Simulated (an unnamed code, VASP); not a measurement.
# Li2B2H81C36S9N9O9F8: VASP beside the unnamed code, part 2 of 2

Wanted: the spread between two codes on one cell, functional and k mesh. The cell is taken from a series of runs on this material, whose earlier steps may have relaxed, scaled, displaced or heated it; both programs get it as it stands.

VASP 6.6.1 and the unnamed code.

So far. Step 2 (VASP: single point, PBE with D3(BJ)): The run ends at a pressure of 0.35 GPa, with forces up to 7.2 eV/Å.

### 3. The unnamed code: single point, PBE with D3(BJ)

Level of this step: the unnamed code beside VASP: Kohn-Sham DFT, plane waves, PBE with D3(BJ) (unnamed code).

The unnamed code runs on its default PAW (the set named soft_2) files.

The same cell, functional, mesh and smearing now go to the unnamed code, which takes its cutoff from its data sets.

Input file input.yaml:

```yaml
crystal:
  lattice:
    - [12.64467, 0.0, 0.0]
    - [0.0, 12.64467, 0.0]
    - [0.0, 0.0, 12.64467]
  atoms:
    - { symbol: C, position: [0.49632, 0.5819, 0.50042] }
    - { symbol: S, position: [0.61804, 0.53274, 0.55576] }
    - { symbol: C, position: [0.622, 0.41282, 0.47776] }
    - { symbol: O, position: [0.70071, 0.6017, 0.5092] }
    - { symbol: H, position: [0.44484, 0.52174, 0.46646] }
    - { symbol: H, position: [0.45746, 0.62892, 0.56431] }
    - { symbol: H, position: [0.50541, 0.63832, 0.43916] }
    - { symbol: H, position: [0.67111, 0.34959, 0.51935] }
    - { symbol: H, position: [0.53704, 0.37733, 0.4664] }
    - { symbol: H, position: [0.66217, 0.42069, 0.40467] }
    - { symbol: C, position: [0.45134, 0.13218, 0.4343] }
    - { symbol: S, position: [0.46604, 0.9999, 0.50303] }
    - { symbol: C, position: [0.34075, 0.99913, 0.57676] }
    - { symbol: O, position: [0.46237, 0.92052, 0.41541] }
    - { symbol: H, position: [0.49463, 0.12439, 0.36377] }
    - { symbol: H, position: [0.36821, 0.13057, 0.41903] }
    - { symbol: H, position: [0.47393, 0.20571, 0.47532] }
    - { symbol: H, position: [0.33953, 0.06222, 0.63336] }
    - { symbol: H, position: [0.27547, 0.99718, 0.521] }
    - { symbol: H, position: [0.34032, 0.92536, 0.61611] }
    - { symbol: C, position: [0.55152, 0.97607, 0.03332] }
    - { symbol: S, position: [0.48101, 0.08574, 0.97139] }
    - { symbol: C, position: [0.37448, 0.00407, 0.92153] }
    - { symbol: O, position: [0.44222, 0.15461, 0.06059] }
    - { symbol: H, position: [0.49977, 0.958, 0.10032] }
    - { symbol: H, position: [0.55738, 0.92157, 0.97008] }
    - { symbol: H, position: [0.62811, 7.0e-05, 0.06566] }
    - { symbol: H, position: [0.39351, 0.93448, 0.87488] }
    - { symbol: H, position: [0.32393, 0.97871, 0.98884] }
    - { symbol: H, position: [0.31714, 0.05214, 0.87558] }
    - { symbol: C, position: [0.2662, 0.642, 0.82351] }
    - { symbol: S, position: [0.22662, 0.55764, 0.71562] }
    - { symbol: C, position: [0.1604, 0.67047, 0.64558] }
    - { symbol: O, position: [0.3279, 0.52194, 0.6628] }
    - { symbol: H, position: [0.18879, 0.66491, 0.85907] }
    - { symbol: H, position: [0.30326, 0.58844, 0.87885] }
    - { symbol: H, position: [0.3089, 0.70947, 0.80676] }
    - { symbol: H, position: [0.21133, 0.73718, 0.61746] }
    - { symbol: H, position: [0.11361, 0.63612, 0.58294] }
    - { symbol: H, position: [0.10018, 0.70431, 0.69698] }
    - { symbol: C, position: [0.05908, 0.10592, 0.77263] }
    - { symbol: S, position: [0.01838, 0.97364, 0.8189] }
    - { symbol: C, position: [0.00953, 0.91569, 0.68843] }
    - { symbol: O, position: [0.11116, 0.9123, 0.87398] }
    - { symbol: H, position: [0.14114, 0.09951, 0.74665] }
    - { symbol: H, position: [0.0146, 0.12769, 0.70358] }
    - { symbol: H, position: [0.05691, 0.16286, 0.83553] }
    - { symbol: H, position: [0.96414, 0.9665, 0.63328] }
    - { symbol: H, position: [0.09231, 0.90375, 0.65696] }
    - { symbol: H, position: [0.97609, 0.84367, 0.70642] }
    - { symbol: C, position: [0.35536, 0.77948, 0.2539] }
    - { symbol: S, position: [0.33273, 0.75509, 0.11628] }
    - { symbol: C, position: [0.32607, 0.61255, 0.13652] }
    - { symbol: O, position: [0.22711, 0.80335, 0.09076] }
    - { symbol: H, position: [0.4249, 0.74563, 0.29549] }
    - { symbol: H, position: [0.36039, 0.86739, 0.26036] }
    - { symbol: H, position: [0.28658, 0.75764, 0.2966] }
    - { symbol: H, position: [0.39231, 0.59104, 0.18929] }
    - { symbol: H, position: [0.25148, 0.58793, 0.1743] }
    - { symbol: H, position: [0.3224, 0.57418, 0.05875] }
    - { symbol: C, position: [0.06067, 0.77415, 0.30789] }
    - { symbol: S, position: [0.92403, 0.74068, 0.34804] }
    - { symbol: C, position: [0.92152, 0.60997, 0.28096] }
    - { symbol: O, position: [0.9256, 0.7134, 0.46239] }
    - { symbol: H, position: [0.11788, 0.75621, 0.36979] }
    - { symbol: H, position: [0.08303, 0.72473, 0.23697] }
    - { symbol: H, position: [0.0732, 0.85637, 0.27638] }
    - { symbol: H, position: [0.97334, 0.56102, 0.33037] }
    - { symbol: H, position: [0.83573, 0.58025, 0.27936] }
    - { symbol: H, position: [0.94673, 0.60889, 0.20578] }
    - { symbol: C, position: [0.97737, 0.04413, 0.3552] }
    - { symbol: S, position: [0.9649, 0.17007, 0.41909] }
    - { symbol: C, position: [0.83795, 0.14679, 0.48258] }
    - { symbol: O, position: [0.05671, 0.18856, 0.49564] }
    - { symbol: H, position: [0.97108, 0.98504, 0.42054] }
    - { symbol: H, position: [0.91576, 0.03538, 0.2974] }
    - { symbol: H, position: [0.05109, 0.0456, 0.3171] }
    - { symbol: H, position: [0.8486, 0.11263, 0.55764] }
    - { symbol: H, position: [0.80586, 0.22952, 0.49328] }
    - { symbol: H, position: [0.7836, 0.09682, 0.43128] }
    - { symbol: C, position: [0.90899, 0.1809, 0.04453] }
    - { symbol: S, position: [0.85702, 0.29102, 0.13273] }
    - { symbol: C, position: [0.76769, 0.19472, 0.18334] }
    - { symbol: O, position: [0.94262, 0.30603, 0.21581] }
    - { symbol: H, position: [0.98746, 0.2103, 0.0205] }
    - { symbol: H, position: [0.90816, 0.1121, 0.09448] }
    - { symbol: H, position: [0.86091, 0.15984, 0.97823] }
    - { symbol: H, position: [0.70487, 0.17554, 0.12206] }
    - { symbol: H, position: [0.80049, 0.11986, 0.21708] }
    - { symbol: H, position: [0.73834, 0.24211, 0.24816] }
    - { symbol: C, position: [0.28777, 0.37245, 0.48996] }
    - { symbol: C, position: [0.23585, 0.44867, 0.41195] }
    - { symbol: "N", position: [0.19731, 0.50115, 0.34687] }
    - { symbol: H, position: [0.29246, 0.29876, 0.44973] }
    - { symbol: H, position: [0.23555, 0.35558, 0.56153] }
    - { symbol: H, position: [0.36614, 0.393, 0.51418] }
    - { symbol: C, position: [0.6882, 0.9773, 0.71585] }
    - { symbol: C, position: [0.71832, 0.87471, 0.67221] }
    - { symbol: "N", position: [0.7552, 0.8058, 0.62659] }
    - { symbol: H, position: [0.60294, 0.97966, 0.71756] }
    - { symbol: H, position: [0.71331, 0.03437, 0.65605] }
    - { symbol: H, position: [0.71056, 0.9971, 0.79937] }
    - { symbol: C, position: [0.45378, 0.36363, 0.78596] }
    - { symbol: C, position: [0.34563, 0.32854, 0.79514] }
    - { symbol: "N", position: [0.26777, 0.28065, 0.79888] }
    - { symbol: H, position: [0.49939, 0.29047, 0.78502] }
    - { symbol: H, position: [0.47996, 0.405, 0.85438] }
    - { symbol: H, position: [0.46739, 0.41153, 0.71605] }
    - { symbol: C, position: [0.95603, 0.59394, 0.96509] }
    - { symbol: C, position: [0.04733, 0.51827, 0.97539] }
    - { symbol: "N", position: [0.12348, 0.46458, 0.9885] }
    - { symbol: H, position: [0.92216, 0.59943, 0.88754] }
    - { symbol: H, position: [0.98984, 0.6706, 0.98686] }
    - { symbol: H, position: [0.89485, 0.56518, 0.0219] }
    - { symbol: C, position: [0.50614, 0.38994, 0.07936] }
    - { symbol: C, position: [0.48476, 0.35549, 0.1892] }
    - { symbol: "N", position: [0.47359, 0.31462, 0.26982] }
    - { symbol: H, position: [0.47034, 0.34344, 0.01751] }
    - { symbol: H, position: [0.58814, 0.38584, 0.07056] }
    - { symbol: H, position: [0.48789, 0.4721, 0.06546] }
    - { symbol: C, position: [0.18584, 0.21859, 0.13501] }
    - { symbol: C, position: [0.1611, 0.11392, 0.1044] }
    - { symbol: "N", position: [0.13069, 0.02768, 0.08859] }
    - { symbol: H, position: [0.27403, 0.22136, 0.12876] }
    - { symbol: H, position: [0.17168, 0.23694, 0.22185] }
    - { symbol: H, position: [0.1533, 0.27528, 0.07393] }
    - { symbol: C, position: [0.99193, 0.38323, 0.67125] }
    - { symbol: C, position: [0.93376, 0.49017, 0.666] }
    - { symbol: "N", position: [0.89997, 0.57294, 0.6664] }
    - { symbol: H, position: [0.07447, 0.38131, 0.69402] }
    - { symbol: H, position: [0.99212, 0.35204, 0.59118] }
    - { symbol: H, position: [0.95687, 0.32121, 0.71527] }
    - { symbol: C, position: [0.67416, 0.60028, 0.86508] }
    - { symbol: C, position: [0.57974, 0.66804, 0.86911] }
    - { symbol: "N", position: [0.51062, 0.72686, 0.85998] }
    - { symbol: H, position: [0.71871, 0.63377, 0.93727] }
    - { symbol: H, position: [0.71562, 0.6024, 0.79164] }
    - { symbol: H, position: [0.65228, 0.52403, 0.88648] }
    - { symbol: C, position: [0.67061, 0.81669, 0.30532] }
    - { symbol: C, position: [0.62967, 0.73528, 0.23492] }
    - { symbol: "N", position: [0.59032, 0.6748, 0.17751] }
    - { symbol: H, position: [0.75054, 0.82761, 0.27178] }
    - { symbol: H, position: [0.67117, 0.78839, 0.38822] }
    - { symbol: H, position: [0.63012, 0.89459, 0.29546] }
    - { symbol: B, position: [0.87913, 0.86411, 0.06339] }
    - { symbol: F, position: [0.86226, 0.94223, 0.13983] }
    - { symbol: F, position: [0.9888, 0.84739, 0.05666] }
    - { symbol: F, position: [0.8462, 0.87996, 0.95689] }
    - { symbol: F, position: [0.83378, 0.7725, 0.09767] }
    - { symbol: B, position: [0.7148, 0.26418, 0.79613] }
    - { symbol: F, position: [0.74046, 0.37573, 0.80389] }
    - { symbol: F, position: [0.66646, 0.25664, 0.69745] }
    - { symbol: F, position: [0.66205, 0.23385, 0.88688] }
    - { symbol: F, position: [0.80959, 0.20747, 0.79746] }
    - { symbol: Li, position: [0.12116, 0.88563, 0.02132] }
    - { symbol: Li, position: [0.82462, 0.66918, 0.56344] }
kpoints:
  mp_grid: { grid: [1, 1, 1] }
hamiltonian:
  xc: pbe
  dispersion: d3bj
scf:
  occupations: { method: gaussian, width: 0.025 }
output:
  forces: true
  stress: true
  populations: true
  dos:
    method: { smearing: { sigma: 0.1 } }
    de: 0.1
    projected: { site_lists: { B: [B], C: [C], F: [F], H: [H], Li: [Li] } }
  eigenvalues: true
  write_density: true
  write_potential: true
  volumetric_format: npy
```

Command:

```console
$ dft run input.yaml --threads 4 --pin off --max-ram 8192MiB --backend cpu --events-out ev --progress --plain --runs-dir out
```

Numbers of over 12 decimals in the logs are rounded to 6 here.

Log:

```text
Engine: dft, aarch64-unknown-linux-gnu
Pseudopotentials: kind: paw
Pseudopotential: C, paw, valence charge 4, recommended cutoff 420 eV (normal), C.paw
Pseudopotential: S, paw, valence charge 6, recommended cutoff 420 eV (normal), S.paw
Pseudopotential: O, paw, valence charge 6, recommended cutoff 420 eV (normal), O.paw
Pseudopotential: H, paw, valence charge 1, recommended cutoff 420 eV (normal), H.paw
Pseudopotential: N, paw, valence charge 5, recommended cutoff 420 eV (normal), N.paw
Pseudopotential: B, paw, valence charge 3, recommended cutoff 420 eV (normal), B.paw
Pseudopotential: F, paw, valence charge 7, recommended cutoff 420 eV (normal), F.paw
Pseudopotential: Li, paw, valence charge 3, recommended cutoff 420 eV (normal), Li.paw
Functional definition: PBE
  parameter kappa = 0.804
  parameter beta = 0.066725
  exchange = pbe_x(kappa = kappa, mu = beta*pi^2/3)
  correlation = pbe_c(beta = beta)
Crystal: 156 atoms, lattice volume = 2021.727 Å³
Basis set: ecut = 420 eV, 39607 PW (Γ), exchange–correlation on 180×180×180 points (8 copies of the dense FFT grid, shifted against one another)
Bands: 379, of which v1, the nominal top of the filled ones, is band 223 counted from 1 (222 counted from 0)
Symmetry: 1 space group operations
Space group: P1 (ITA 1), of the structure as read, at distance tolerance 1.3e-4 Å
k-points: 1
Non-local potential: C, projectors of the file, l = 0: 2, l = 1: 2, l = 2: 1
Non-local potential: S, projectors of the file, l = 0: 2, l = 1: 2, l = 2: 2
Non-local potential: O, projectors of the file, l = 0: 2, l = 1: 2, l = 2: 1
Non-local potential: H, projectors of the file, l = 0: 2, l = 1: 1
Non-local potential: N, projectors of the file, l = 0: 2, l = 1: 2, l = 2: 1
Non-local potential: B, projectors of the file, l = 0: 2, l = 1: 2, l = 2: 1
Non-local potential: F, projectors of the file, l = 0: 2, l = 1: 2, l = 2: 1
Non-local potential: Li, projectors of the file, l = 0: 3, l = 1: 2, l = 2: 1
PAW form: soft (Blöchl's): semilocal exchange-correlation on the pseudo side does not see the compensation charge
PAW one-centre angular grid: C, 110 points (default); XC on 64 Gauss nodes
PAW one-centre angular grid: S, 110 points (default); XC on 64 Gauss nodes
PAW one-centre angular grid: O, 110 points (default); XC on 64 Gauss nodes
PAW one-centre angular grid: H, 110 points (default); XC on 64 Gauss nodes
PAW one-centre angular grid: N, 110 points (default); XC on 64 Gauss nodes
PAW one-centre angular grid: B, 110 points (default); XC on 64 Gauss nodes
PAW one-centre angular grid: F, 110 points (default); XC on 64 Gauss nodes
PAW one-centre angular grid: Li, 110 points (default); XC on 64 Gauss nodes
Initial density: superposition of atomic densities (neutral atoms: chi_scale 0, normalization atom), corrected by the library's trained network
Initial wavefunctions: pseudopotential atomic-orbital guess
Functional: x = pbe(κ = 0.804, μ = 0.219515), c = pbe(β = 0.066725)
SCF iter   1: F=—  HF=-34205.819093 eV  |F-HF|=—  |Δ(HF+E_count)|=         —  Δρ=5.92e-3  dr2=9.66e-1  ethr=1.77e-3  ⟨swp⟩=6.0  Hψ=1797  notcnv=0  defer=75
preconditioner: auto → Resta (q_TF=auto, 2.121 Å⁻¹)  ε∞=2.5  [insulator: Δε(μ)=4.056 eV  Ē_g=13.639 eV  σ=0.025 eV  W_gap=1.00  n_scr=340 (ndim 8)  ℏωp=16.7 eV  f_vac=0.253  D(μ)=0.00/eV (n_scr^D=0)  ε∞_Penn≈2.5]
SCF iter   2: F=—  HF=-34205.650390 eV  |F-HF|=—  |Δ(HF+E_count)|=   1.69e-1  Δρ=3.60e-3  dr2=2.19e-1  ethr=2.17e-4  ⟨swp⟩=3.0  Hψ=657  notcnv=0  defer=150
SCF iter   3: F=—  HF=-34205.626071 eV  |F-HF|=—  |Δ(HF+E_count)|=   2.43e-2  Δρ=1.35e-3  dr2=6.49e-2  ethr=4.91e-5  ⟨swp⟩=4.0  Hψ=451  notcnv=0  defer=150
SCF iter   4: F=—  HF=-34205.621283 eV  |F-HF|=—  |Δ(HF+E_count)|=   4.79e-3  Δρ=6.26e-4  dr2=1.50e-2  ethr=1.45e-5  ⟨swp⟩=4.0  Hψ=332  notcnv=0  defer=150
SCF iter   5: F=—  HF=-34205.619060 eV  |F-HF|=—  |Δ(HF+E_count)|=   2.22e-3  Δρ=2.85e-4  dr2=2.45e-3  ethr=3.36e-6  ⟨swp⟩=2.0  Hψ=600  notcnv=0  defer=151
SCF iter   6: F=—  HF=-34205.618598 eV  |F-HF|=—  |Δ(HF+E_count)|=   4.63e-4  Δρ=1.17e-4  dr2=3.37e-4  ethr=5.50e-7  ⟨swp⟩=2.0  Hψ=441  notcnv=0  defer=151
SCF iter   7: F=—  HF=-34205.618597 eV  |F-HF|=—  |Δ(HF+E_count)|=   8.88e-7  Δρ=4.99e-5  dr2=5.68e-5  ethr=7.56e-8  ⟨swp⟩=2.0  Hψ=438  notcnv=0  defer=151
SCF iter   8: F=—  HF=-34205.618812 eV  |F-HF|=—  |Δ(HF+E_count)|=   2.16e-4  Δρ=2.18e-5  dr2=1.13e-5  ethr=1.27e-8  ⟨swp⟩=2.0  Hψ=442  notcnv=0  defer=151
SCF iter   9: F=—  HF=-34205.618813 eV  |F-HF|=—  |Δ(HF+E_count)|=   1.94e-7  Δρ=9.80e-6  dr2=2.23e-6  ethr=2.53e-9  ⟨swp⟩=2.0  Hψ=441  notcnv=0  defer=151
SCF iter  10: F=—  HF=-34205.618813 eV  |F-HF|=—  |Δ(HF+E_count)|=   1.81e-7  Δρ=3.76e-6  dr2=3.20e-7  ethr=5.01e-10  ⟨swp⟩=2.0  Hψ=438  notcnv=0  defer=151
[...]
atom 133  C     -0.39292612     2.80623739     2.74942783
  atom 134  C      1.17688118    -0.68469042    -1.13867798
  atom 135  N     -0.90180392     0.69909149     0.17790462
  atom 136  H      0.01949631    -0.64146269    -1.36498436
  atom 137  H      0.46011959     0.18760197    -0.68645556
  atom 138  H     -0.33911071    -2.16713473     0.26195488
  atom 139  C      0.38744883     0.06432462    -0.75898718
  atom 140  C     -0.99522398     0.18127038    -0.00856286
  atom 141  N      0.36576977    -0.01476747     0.22656087
  atom 142  H      0.13175509     0.19373482     0.61797478
  atom 143  H      0.07603978     0.28360286    -0.35677747
  atom 144  H     -0.09705545    -0.79310815     0.19947032
  atom 145  B     -0.01204683    -0.16457593    -0.96368291
  atom 146  F     -0.43417544     0.73781082    -0.24525088
  atom 147  F      1.18392894    -0.32061481     0.23330343
  atom 148  F     -0.45221302     0.76999825     0.54070101
  atom 149  F     -0.86204479    -1.43924811     0.72291771
  atom 150  B      1.50670421     1.66397883     0.23001258
  atom 151  F     -0.02718524    -0.00065708     0.30054574
  atom 152  F     -0.88091899    -0.88033218    -0.32827066
  atom 153  F     -1.19814329    -0.16594828     0.15105553
  atom 154  F      0.88443004    -0.63745512    -0.51994524
  atom 155  Li     0.14285674     0.06194147     0.03466936
  atom 156  Li    -0.21191664     0.29170953    -0.02702076
  max |Σ_I F_I| component: 3.59e-5 eV/Å
--- Stress (GPa, compression-positive) ---
        0.770975       0.628615      -1.033175
        0.628617       0.109091       0.108027
       -1.033176       0.108028       0.335734
  P = ⅓ Tr σ = 0.4053 GPa (4.053 kbar)
--- Band table (eV) ---
  k-point 0: bands = [... 219 lower, -1.0889, -0.9481, -0.5926, -0.4846, 3.2481, 3.3184, 3.4869, 3.5108, ... 152 higher]
--- Löwdin populations: 156 sites ---
  site symbol       q [e]
     0      C      4.6030
     1      S      4.7510
     2      C      4.5811
     3      O      6.8088
     4      H      0.7928
     5      H      0.7681
     6      H      0.7744
     7      H      0.7907
     8      H      0.8195
     9      H      0.7673
    10      C      4.5838
    11      S      4.8503
    12      C      4.6167
    13      O      6.7642
    14      H      0.7500
    15      H      0.7929
    16      H      0.7905
    17      H      0.7653
    18      H      0.7875
    19      H      0.7664
    20      C      4.5825
    21      S      4.8014
    22      C      4.6187
    23      O      6.7782
[...]
148      F      7.3745
   149      B      2.1201
   150      F      7.4296
   151      F      7.3877
   152      F      7.3768
   153      F      7.3955
   154     Li      2.2570
   155     Li      2.2862
  spilling = 0.015895 (of n_electrons = 446.000000)
```

The job ended after 30 s (4 threads of Arm Neoverse V2, shared host; peak memory 2.6 GiB).

Reading the cycles: dr2 is the Hartree energy of the density residual (eV), the measure of convergence; HF is the Harris–Foulkes estimate of the energy, which meets the free energy F at convergence.

### 4. Comparison

Known differences besides the potentials themselves: the cutoff is 420 eV in the unnamed code and 750 eV in VASP (PREC = Accurate, projectors in real space). Total energies have different zeros and are not compared.

Compared:

| quantity | unnamed code | VASP | difference |
| --- | --- | --- | --- |
| pressure (GPa) | 0.41 | 0.35 | +0.06 |
| gap on the k mesh (eV) | 3.733 | 3.744 | -0.011 |

Forces on 8 of the 156 atoms, those with the largest forces and the largest differences (eV/Å; atoms numbered as in POSCAR):

| atom | unnamed code x, y, z | VASP x, y, z |
| --- | --- | --- |
| C2 | -1.260, -2.790, 1.567 | -1.261, -2.742, 1.594 |
| C7 | -2.667, -2.014, 1.185 | -2.674, -2.038, 1.136 |
| C14 | -2.557, -0.309, 3.731 | -2.547, -0.275, 3.734 |
| C22 | -0.030, 2.046, 1.274 | -0.234, 2.424, 1.520 |
| C32 | 3.233, -5.680, 1.092 | 3.469, -6.240, 1.092 |
| C33 | -0.393, 2.806, 2.749 | -0.412, 2.813, 2.740 |
| H96 | 1.366, 0.461, -3.617 | 1.365, 0.461, -3.615 |
| N142 | -1.578, 3.216, -0.230 | -1.804, 3.760, -0.228 |

The forces differ by 95 meV/Å r.m.s., which is 9.8 % of the r.m.s. force of 0.963 eV/Å (both taken over all components). A gap on the mesh is an upper bound, since the band edges may lie between its points.

### 5. What came out

```yaml
r_m_s_force_difference_single_point_pbe_with_d3_bj: 9.8 % of the r.m.s. force
```

In words: The r.m.s. force difference is 9.8 % of the r.m.s. force (single point, PBE with D3(BJ)), beyond the 3 % picked in this series as the mark of a large difference. What causes the difference of the single point, PBE with D3(BJ) pair stays open here. How closely two codes agree says nothing of how well the functional describes the real material.

[Lines on the potential files, build, host, timing and source positions are cut from VASP's logs without a mark.]

[Logs are printed without paths, hosts, clocks, repeated set-up lines and the standing remarks that a program may print on its own settings, such as how far it seeks lower states.]

[Hosts, paths, dates, database ids (printed as entryN), source tags and the programs' standing remarks are cut or masked in the printed files.]

[VASP runs that did not converge can be left out without a line of their own.]
